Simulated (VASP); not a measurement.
Method: PBEsol GGA, VASP's PBE PAW potentials (set 64) (plane waves; VASP 6.6.1).

A VASP calculation is set up with these files.

File KPOINTS:
```
Automatic mesh
0
Gamma
3 3 3
0 0 0
```

### POSCAR
```
KCrF6
1
    3.5765340000     2.0649130000     2.3206330000
   -3.5765340000     2.0649130000     2.3206330000
    0.0000000000    -4.1298260000     2.3206330000
K Cr F
1 1 6
Direct
  0.0000000000   0.0000000000   0.0000000000
  0.5000000000   0.5000000000   0.5000000000
  0.5829800000   0.2642500000   0.2194200000
  0.4170200000   0.7357500000   0.7805800000
  0.2194200000   0.5829800000   0.2642500000
  0.7805800000   0.4170200000   0.7357500000
  0.2642500000   0.2194200000   0.5829800000
  0.7357500000   0.7805800000   0.4170200000
```

### INCAR
```
SYSTEM=KCrF6
PREC=Accurate; ENCUT=400; LREAL=F
LASPH=T
EDIFF=1E-6; NELM=100; ALGO=Normal
LMAXMIX=4
ISMEAR=-1; SIGMA=0.02
GGA=PS
ISPIN=2
ISIF=2
LWAVE=F; LCHARG=F; LORBIT=11
```

POTCAR, in this order: K_sv Cr_pv F (PBE.64 set). Program: vasp_std. The INCAR's line for the spin-polarised start is left out here.

The run wrote:

**OUTCAR**
```
 ion  position               nearest neighbor table
   1  0.000  0.000  0.000-   3 2.73   4 2.73   5 2.73   6 2.73   7 2.73   8 2.73   5 2.85   6 2.85
                             3 2.85   4 2.85   7 2.85   8 2.85   2 3.48   2 3.48
   2  0.500  0.500  0.500-   5 1.74   6 1.74   3 1.74   4 1.74   7 1.74   8 1.74   1 3.48   1 3.48
  LATTYP: Found a trigonal (rhomboedric) cell.
 ALAT       =     4.7371720120
 COS(alpha) =    -0.1400303207
 Subroutine PRICEL returns:
 Original cell was already a primitive cell.
 Subroutine GETGRP returns: Found  6 space group operations
The static configuration has the point symmetry S_6 .
The dynamic configuration has the point symmetry S_6 .
The overall configuration has the point symmetry S_6 .
 Subroutine INISYM returns: Found  6 space group operations
 Subroutine IBZKPT returns following result:
 Found      6 irreducible k-points:

 Following reciprocal coordinates:
            Coordinates               Weight
  0.000000  0.000000  0.000000      1.000000
  0.333333  0.000000 -0.000000      6.000000
  0.333333  0.333333 -0.000000      6.000000
 -0.333333  0.333333  0.000000      6.000000
  0.333333  0.333333  0.333333      2.000000
 -0.333333  0.333333  0.333333      6.000000
   k-points           NKPTS =      6   k-points in BZ     NKDIM =      6   number of bands    NBANDS=     39
   number of dos      NEDOS =    301   number of ions     NIONS =      8
   total plane-waves  NPLWV =  32768
   dimension x,y,z NGX =    32 NGY =   32 NGZ =   32
   dimension x,y,z NGXF=    64 NGYF=   64 NGZF=   64
   ions per type =               1   1   6
   PREC   = accura    normal or accurate (medium, high low for compatibility)
   ISTART =      0    job   : 0-new  1-cont  2-samecut
   ICHARG =      2    charge: 1-file 2-atom 10-const
   ISPIN  =      2    spin polarized calculation?
   LNONCOLLINEAR =      F non collinear calculations
   LSORBIT =      F    spin-orbit coupling
   INIWAV =      1    electr: 0-lowe 1-rand  2-diag
   ENCUT  =  400.0 eV  29.40 Ry    5.42 a.u.   7.73  7.73  7.73*2*pi/ulx,y,z
   NELM   =    100;   NELMIN=  2; NELMDL= -5     # of ELM steps
   EDIFF  = 0.1E-05   stopping-criterion for ELM
   LREAL  =      F    real-space projection
   NLSPLINE    = F    spline interpolate recip. space projectors
   LMAXMIX     =    4 max onsite mixed and CHGCAR
   VOSKOWN=      0    Vosko Wilk Nusair interpolation
   EDIFFG = 0.1E-04   stopping-criterion for IOM
   NSW    =      0    number of steps for IOM
   NBLOCK =      1;   KBLOCK =      1    inner block; outer block
   IBRION =     -1    ionic relax: 0-MD 1-quasi-New 2-CG
   NFREE  =      0    steps in history (QN), initial steepest desc. (CG)
   ISIF   =      2    stress and relaxation
   ISYM   =      2    0-nonsym 1-usesym 2-fastsym
   TEIN   =    0.0    initial temperature
   TEBEG  =    0.0;   TEEND  =   0.0 temperature during run
   SMASS  =  -3.00    Nose mass-parameter (am)
   PSTRESS=    0.0 pullay stress
   NELECT =      63.0000    total number of electrons
   EFERMI =   0.00;   METHOD = LEGACY
   ISMEAR =    -1;   SIGMA  =   0.02  broadening in eV -4-tet -1-fermi 0-gaus
   IALGO  =     38    algorithm
   LDIAG  =      T    sub-space diagonalisation (order eigenvalues)
   IMIX   =      4    mixing-type and parameters
     AMIX     =   0.40;   BMIX     =  1.00
     AMIX_MAG =   1.60;   BMIX_MAG =  1.00
     AMIN     =   0.10
   GGA     = PS    functional components
   VOSKOWN =     0    Vosko Wilk Nusair interpolation
   LHFCALC =     F    Hartree Fock is set to
   LHFONE  =     F    Hartree Fock one center treatment
   AEXX    =    0.0000 exact exchange contribution
   IVDW    =     0    specifies the selected vdW correction
   LEPSILON=     F    determine dielectric tensor
   LRPA    =     F    only Hartree local field effects (RPA)
  energy-cutoff  :      400.00
  volume of cell :      102.83
...
```

### OSZICAR
```
       N       E                     dE             d eps       ncg     rms          rms(c)
DAV:   1     0.605212985420E+03    0.60521E+03   -0.31880E+04   936   0.138E+03
DAV:   2    -0.133537851943E+02   -0.61857E+03   -0.59931E+03  1166   0.424E+02
DAV:   3    -0.535187898029E+02   -0.40165E+02   -0.39934E+02  1076   0.119E+02
DAV:   4    -0.544992574777E+02   -0.98047E+00   -0.97886E+00  1528   0.169E+01
DAV:   5    -0.545110931049E+02   -0.11836E-01   -0.11834E-01  1079   0.167E+00    0.471E+01
DAV:   6    -0.478429452880E+02    0.66681E+01   -0.50517E+01  1067   0.776E+01    0.301E+01
DAV:   7    -0.457515708482E+02    0.20914E+01   -0.33902E+01   976   0.783E+01    0.207E+01
DAV:   8    -0.429527238903E+02    0.27988E+01   -0.27316E+00  1192   0.195E+01    0.649E+00
DAV:   9    -0.427853292895E+02    0.16739E+00   -0.43315E-01  1221   0.609E+00    0.512E+00
DAV:  10    -0.428369625090E+02   -0.51633E-01   -0.92331E-02  1034   0.193E+00    0.567E+00
DAV:  11    -0.428183241195E+02    0.18638E-01   -0.61849E-03  1110   0.847E-01    0.534E+00
DAV:  12    -0.427925995551E+02    0.25725E-01   -0.72901E-03  1111   0.758E-01    0.292E+00
DAV:  13    -0.427833973259E+02    0.92022E-02   -0.27578E-02  1089   0.147E+00    0.107E+00
DAV:  14    -0.427889297804E+02   -0.55325E-02   -0.65272E-03  1138   0.549E-01    0.264E+00
DAV:  15    -0.427847184449E+02    0.42113E-02   -0.17089E-03  1013   0.456E-01    0.113E+00
DAV:  16    -0.427858348518E+02   -0.11164E-02   -0.14839E-03  1069   0.410E-01    0.208E-01
DAV:  17    -0.427859658653E+02   -0.13101E-03   -0.42278E-04  1096   0.169E-01    0.117E-01
DAV:  18    -0.427859678257E+02   -0.19605E-05   -0.48955E-05  1145   0.599E-02    0.455E-02
DAV:  19    -0.427859756309E+02   -0.78052E-05   -0.12413E-05  1118   0.455E-02    0.310E-02
DAV:  20    -0.427859757458E+02   -0.11484E-06   -0.35006E-06   973   0.123E-02
   1 F= -.42785976E+02 E0= -.42780519E+02  d E =-.109137E-01  mag=     1.0000
```

### OUTCAR
```
------------------------ aborting loop because EDIFF is reached ----------------------------------------
  FORCE on cell =-STRESS in cart. coord.  units (eV):
  Direction    XX          YY          ZZ          XY          YZ          ZX
  --------------------------------------------------------------------------------------
  Total       -2.4979942     -2.4979945     -1.9667863      0.0000001     -0.0000000      0.0000000
  in kB      -38.9206584    -38.9206634    -30.6440331      0.0000020     -0.0000000      0.0000000
  external PRESSURE =     -36.1617849 kB  Pullay stress =       0.0000000 kB
  volume of cell :      102.83
      direct lattice vectors                 reciprocal lattice vectors
     3.576534000  2.064913000  2.320633000     0.139800153  0.080713651  0.143638970
    -3.576534000  2.064913000  2.320633000    -0.139800153  0.080713651  0.143638970
     0.000000000 -4.129826000  2.320633000     0.000000000 -0.161427301  0.143638970
 POSITION                                       TOTAL-FORCE (eV/Angst)
 -----------------------------------------------------------------------------------
      0.00000      0.00000      0.00000         0.000000     -0.000000     -0.000000
      0.00000      0.00000      3.48095         0.000000      0.000000     -0.000000
      1.13995      0.84329      2.47530         0.619321      0.469329     -0.637017
     -1.13995     -0.84329      4.48660        -0.619321     -0.469329      0.637017
     -1.30028      0.56558      2.47530        -0.716112      0.301683     -0.637017
      1.30028     -0.56558      4.48660         0.716112     -0.301683      0.637017
      0.16034     -1.40887      2.47530         0.096791     -0.771012     -0.637017
     -0.16034      1.40887      4.48660        -0.096791      0.771012      0.637017
 -----------------------------------------------------------------------------------
    total drift:                                0.000000     -0.000000     -0.000000
  FREE ENERGIE OF THE ION-ELECTRON SYSTEM (eV)
  ---------------------------------------------------
  free  energy   TOTEN  =       -42.7859757458 eV

  energy  without entropy=      -42.7750620281  energy(sigma->0) =      -42.78051889

 total charge

# of ion       s       p       d       tot
------------------------------------------
    1        1.951   5.575   0.020   7.546
    2        0.460   6.710   4.135  11.305
    3        1.783   4.339   0.000   6.121
    4        1.783   4.339   0.000   6.121
    5        1.783   4.339   0.000   6.121
    6        1.783   4.339   0.000   6.121
    7        1.783   4.339   0.000   6.121
    8        1.783   4.339   0.000   6.121
--------------------------------------------------
tot         13.106  38.318   4.155  55.578

 magnetization (x)

# of ion       s       p       d       tot
------------------------------------------
    1        0.000   0.000   0.000   0.001
    2        0.004   0.011   0.955   0.970
    3        0.000  -0.001   0.000  -0.001
    4        0.000  -0.001   0.000  -0.001
    5        0.000  -0.001   0.000  -0.001
    6        0.000  -0.001   0.000  -0.001
    7        0.000  -0.001   0.000  -0.001
    8        0.000  -0.001   0.000  -0.001
--------------------------------------------------
tot          0.005   0.004   0.955   0.963
```
(Selected blocks of OUTCAR.)

At this cut-off the stress carries a Pulay error, which pulls relaxed volumes low. The run has a spin-polarised start. Other spin orders were not tried in this run.

The structure comes from a computed database's KCrF6 entry (R-3); how it stands against other phases isn't given here. The entry's lattice vectors were scaled by 0.98 for this run, which makes the volume 5.9 % smaller than the entry's, and neither cell nor atoms were relaxed. The k-mesh is coarse (spacing up to 0.45 per Å, 2π included), so the numbers may not be converged in it.
